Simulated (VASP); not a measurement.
Output of a VASP run:

### OUTCAR
```
 ion  position               nearest neighbor table
   1  0.333  0.667  0.326-   7 2.28   7 2.28   7 2.28   4 2.39
   2  0.667  0.333  0.674-   8 2.28   8 2.28   8 2.28   3 2.39
   3  0.667  0.333  0.826-   5 2.28   5 2.28   5 2.28   2 2.39
   4  0.333  0.667  0.174-   6 2.28   6 2.28   6 2.28   1 2.39
   5  0.333  0.667  0.893-   3 2.28   3 2.28   3 2.28
   6  0.667  0.333  0.107-   4 2.28   4 2.28   4 2.28
   7  0.667  0.333  0.393-   1 2.28   1 2.28   1 2.28
   8  0.333  0.667  0.607-   2 2.28   2 2.28   2 2.28
  LATTYP: Found a hexagonal cell.
 ALAT       =     3.5037780000
 C/A-ratio  =     4.4568734092
 Subroutine PRICEL returns:
 Original cell was already a primitive cell.
 Subroutine GETGRP returns: Found 24 space group operations
The static configuration has the point symmetry D_3d.
 The point group associated with its full space group is D_6h.
The dynamic configuration has the point symmetry D_3d.
 Subroutine INISYM returns: Found 24 space group operations
 Subroutine IBZKPT returns following result:
 Found      2 irreducible k-points:

 Following reciprocal coordinates:
            Coordinates               Weight
  0.000000  0.000000  0.000000      1.000000
  0.500000  0.000000  0.000000      3.000000
 Subroutine IBZKPT_HF returns following result:
   k-points           NKPTS =      2   k-points in BZ     NKDIM =      4   number of bands    NBANDS=     45
   number of dos      NEDOS =    301   number of ions     NIONS =      8
   total plane-waves  NPLWV =  36000
   dimension x,y,z NGX =    20 NGY =   20 NGZ =   90
   dimension x,y,z NGXF=    40 NGYF=   40 NGZF=  180
   ions per type =               4   4
   PREC   = accura    normal or accurate (medium, high low for compatibility)
   ISTART =      0    job   : 0-new  1-cont  2-samecut
   ICHARG =      2    charge: 1-file 2-atom 10-const
   ISPIN  =      1    spin polarized calculation?
   LNONCOLLINEAR =      F non collinear calculations
   LSORBIT =      F    spin-orbit coupling
   INIWAV =      1    electr: 0-lowe 1-rand  2-diag
   ENCUT  =  300.0 eV  22.05 Ry    4.70 a.u.   4.95  4.95 22.05*2*pi/ulx,y,z
   NELM   =    100;   NELMIN=  2; NELMDL= -5     # of ELM steps
   EDIFF  = 0.1E-05   stopping-criterion for ELM
   LREAL  =      F    real-space projection
   NLSPLINE    = F    spline interpolate recip. space projectors
   LMAXMIX     =    4 max onsite mixed and CHGCAR
   VOSKOWN=      0    Vosko Wilk Nusair interpolation
   EDIFFG = 0.1E-04   stopping-criterion for IOM
   NSW    =      0    number of steps for IOM
   NBLOCK =      1;   KBLOCK =      1    inner block; outer block
   IBRION =     -1    ionic relax: 0-MD 1-quasi-New 2-CG
   NFREE  =      0    steps in history (QN), initial steepest desc. (CG)
   ISIF   =      2    stress and relaxation
   ISYM   =      3    0-nonsym 1-usesym 2-fastsym
   TEIN   =    0.0    initial temperature
   TEBEG  =    0.0;   TEEND  =   0.0 temperature during run
   SMASS  =  -3.00    Nose mass-parameter (am)
   PSTRESS=    0.0 pullay stress
   NELECT =      76.0000    total number of electrons
   EFERMI =   0.00;   METHOD = LEGACY
   ISMEAR =    -1;   SIGMA  =   0.02  broadening in eV -4-tet -1-fermi 0-gaus
   IALGO  =     38    algorithm
   LDIAG  =      T    sub-space diagonalisation (order eigenvalues)
   IMIX   =      1    mixing-type and parameters
     AMIX     =   0.40;   BMIX     =  1.00
     AMIX_MAG =   1.60;   BMIX_MAG =  1.00
     AMIN     =   0.10
   GGA     = PE    functional components
   VOSKOWN =     0    Vosko Wilk Nusair interpolation
   LHFCALC =     T    Hartree Fock is set to
   NKREDX  =     1    reduce k-point grid by
   AEXX    =    0.2500 exact exchange contribution
   HFSCREEN=    0.2000 screening length (either q_TF or 0.3 A-1)
   HFRCUT  =    0.0000 spherical cutoff for potential kernel
   AGGAX   =    0.7500 GGA exchange part
   ALDAC   =    1.0000 LDA correlation
   AGGAC   =    1.0000 GGA correlation
  energy-cutoff  :      300.00
  volume of cell :      166.02
      direct lattice vectors                 reciprocal lattice vectors
...
```

File OSZICAR:
```
       N       E                     dE             d eps       ncg     rms          rms(c)
DAV:   1    -0.176118879397E+04   -0.17612E+04   -0.27571E+04   196   0.199E+03
DAV:   2    -0.233325107575E+04   -0.57206E+03   -0.55666E+03   212   0.510E+02
DAV:   3    -0.242173480148E+04   -0.88484E+02   -0.85774E+02   224   0.147E+02
DAV:   4    -0.242722280214E+04   -0.54880E+01   -0.54480E+01   227   0.377E+01
DAV:   5    -0.385772738377E+02    0.23886E+04   -0.17512E+01   248   0.472E+01    0.141E+01
DAV:   6    -0.369586126237E+02    0.16187E+01   -0.53137E+00   198   0.159E+01    0.909E+00
DAV:   7    -0.370070828377E+02   -0.48470E-01   -0.25221E+00   240   0.656E+00    0.898E+00
DAV:   8    -0.370034365550E+02    0.36463E-02   -0.16502E-01   235   0.205E+00    0.697E+00
DAV:   9    -0.369813946673E+02    0.22042E-01   -0.40322E-02   272   0.116E+00    0.446E+00
DAV:  10    -0.369778554447E+02    0.35392E-02   -0.18989E-02   227   0.803E-01    0.243E+00
DAV:  11    -0.369772617085E+02    0.59374E-03   -0.29748E-03   256   0.580E-01    0.133E+00
DAV:  12    -0.369770714604E+02    0.19025E-03   -0.89618E-04   232   0.365E-01    0.703E-01
DAV:  13    -0.369771286068E+02   -0.57146E-04   -0.51779E-04   240   0.209E-01    0.382E-01
DAV:  14    -0.369771981766E+02   -0.69570E-04   -0.14918E-04   227   0.152E-01    0.212E-01
DAV:  15    -0.369772406607E+02   -0.42484E-04   -0.58637E-05   216   0.921E-02    0.113E-01
DAV:  16    -0.369772657276E+02   -0.25067E-04   -0.27605E-05   224   0.621E-02    0.578E-02
DAV:  17    -0.369772791203E+02   -0.13393E-04   -0.11074E-05   200   0.460E-02    0.296E-02
DAV:  18    -0.369772859059E+02   -0.67855E-05   -0.51590E-06   211   0.285E-02    0.147E-02
DAV:  19    -0.369772892943E+02   -0.33884E-05   -0.20836E-06   144   0.213E-02    0.793E-03
DAV:  20    -0.369772908914E+02   -0.15971E-05   -0.10576E-06   144   0.135E-02    0.433E-03
DAV:  21    -0.369772916203E+02   -0.72895E-06   -0.66139E-07   128   0.109E-02
   1 F= -.36977292E+02 E0= -.36977292E+02  d E =-.446823E-11
```

**OUTCAR**
```
------------------------ aborting loop because EDIFF is reached ----------------------------------------
  FORCE on cell =-STRESS in cart. coord.  units (eV):
  Direction    XX          YY          ZZ          XY          YZ          ZX
  --------------------------------------------------------------------------------------
  Total       12.6374717     12.6374737      5.2870776      0.0000000     -0.0000000     -0.0000000
  in kB      121.9551288    121.9551483     51.0217742      0.0000000     -0.0000000     -0.0000000
  external PRESSURE =      98.3106838 kB  Pullay stress =       0.0000000 kB
  volume of cell :      166.02
      direct lattice vectors                 reciprocal lattice vectors
     3.503778000  0.000000000  0.000000000     0.285406210  0.164779339  0.000000000
    -1.751889000  3.034361000  0.000000000     0.000000000  0.329558678  0.000000000
     0.000000000  0.000000000 15.615895000     0.000000000  0.000000000  0.064037316
  FREE ENERGIE OF THE ION-ELECTRON SYSTEM (eV)
  ---------------------------------------------------
  free  energy   TOTEN  =       -36.9772916203 eV

  energy  without entropy=      -36.9772916203  energy(sigma->0) =      -36.97729162

  exchange ACFDT corr.  =         0.00000000  see jH, gK, PRB 81, 115126
```
(Selected blocks of OUTCAR.)

POSCAR:
```
GaS
1
    3.5037780000     0.0000000000     0.0000000000
   -1.7518890000     3.0343610000     0.0000000000
    0.0000000000     0.0000000000    15.6158950000
Ga S
4 4
Direct
  0.3333330000   0.6666670000   0.3264500000
  0.6666670000   0.3333330000   0.6735500000
  0.6666670000   0.3333330000   0.8264500000
  0.3333330000   0.6666670000   0.1735500000
  0.3333330000   0.6666670000   0.8931500000
  0.6666670000   0.3333330000   0.1068500000
  0.6666670000   0.3333330000   0.3931500000
  0.3333330000   0.6666670000   0.6068500000
```

Reconstruct the remaining input files.

This is not unique; one that fits is the input of the run itself, HSE06 screened hybrid, plane waves, VASP's PBE PAW potentials (set 64).

KPOINTS:
```
Automatic mesh
0
Gamma
2 2 1
0 0 0
```

INCAR:
```
SYSTEM=GaS
PREC=Accurate; ENCUT=300; LREAL=.FALSE.
LASPH=.TRUE.; ISYM=3
EDIFF=1E-6; NELM=100; ALGO=Normal
LMAXMIX=4
ISMEAR=-1; SIGMA=0.02
GGA=PE; LHFCALC=.TRUE.; AEXX=0.25
HFSCREEN=0.2; PRECFOCK=Fast
ISIF=2
LWAVE=.FALSE.; LCHARG=.FALSE.
```

POTCAR, in this order: Ga_d S (PBE.64 set). Program: vasp_std.

At this cut-off the stress carries a Pulay error, which pulls relaxed volumes low.

The structure comes from a computed database's GaS entry; how it stands against other phases isn't given here. The cell was not relaxed at this level. The k-mesh is coarse (spacing up to 1.04 per Å, 2π included), so the numbers may not be converged in it. The run is one of a series of settings (KPOINTS 2×2×1 Γ-centred mesh against the base run), some of them coarse on purpose.
